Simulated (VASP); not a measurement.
Level of theory: SCAN meta-GGA, VASP's PBE PAW potentials (set 64) (plane waves; VASP).

The input files of a VASP run:

KPOINTS:
```
Automatic
0
G
 8 8 8
```

### INCAR
```
SYSTEM = CdF2
PREC = Accurate
ENCUT = 520
EDIFF = 1E-7
NELM = 100
ALGO = Normal
LREAL = .FALSE.
LASPH = .TRUE.
ISMEAR = -5
METAGGA = SCAN
LMIXTAU = .TRUE.
LMAXMIX = 4
LWAVE = .FALSE.
LCHARG = .FALSE.
LORBIT = 11
NEDOS = 601
ISIF = 2
LEFG = .TRUE.
```

File POSCAR:
```
CdF2
1
    0.0000000000     2.6950000000     2.6950000000
    2.6950000000     0.0000000000     2.6950000000
    2.6950000000     2.6950000000     0.0000000000
Cd F
1 2
Direct
  0.0000000000   0.0000000000   0.0000000000
  0.2500000000   0.2500000000   0.2500000000
  0.7500000000   0.7500000000   0.7500000000
```

### KPOINTS_OPT
```
k-points along high-symmetry lines
10
Line-mode
Reciprocal
  0.000000   0.000000   0.000000 ! GAMMA
  0.500000   0.000000   0.500000 ! X

  0.500000   0.000000   0.500000 ! X
  0.625000   0.250000   0.625000 ! U

  0.375000   0.375000   0.750000 ! K
  0.000000   0.000000   0.000000 ! GAMMA

  0.000000   0.000000   0.000000 ! GAMMA
  0.500000   0.500000   0.500000 ! L

  0.500000   0.500000   0.500000 ! L
  0.500000   0.250000   0.750000 ! W

  0.500000   0.250000   0.750000 ! W
  0.500000   0.000000   0.500000 ! X
```

POTCAR, in this order: Cd F (PBE.64 set). Program: vasp_std.

Task: What will the output report for the number of irreducible k-points (NKPTS), largest plane-wave count, number of space-group operations, FFT grid (NGX, NGY, NGZ)?

Result: 
| Property | Value |
|---|---|
| number of irreducible k-points (NKPTS) | 29 |
| largest plane-wave count | 1067 |
| number of space-group operations | 48 |
| FFT grid (NGX, NGY, NGZ) | 28 × 28 × 28 |

The compound is CdF2 in the fluorite structure. The cell was not relaxed at this level.
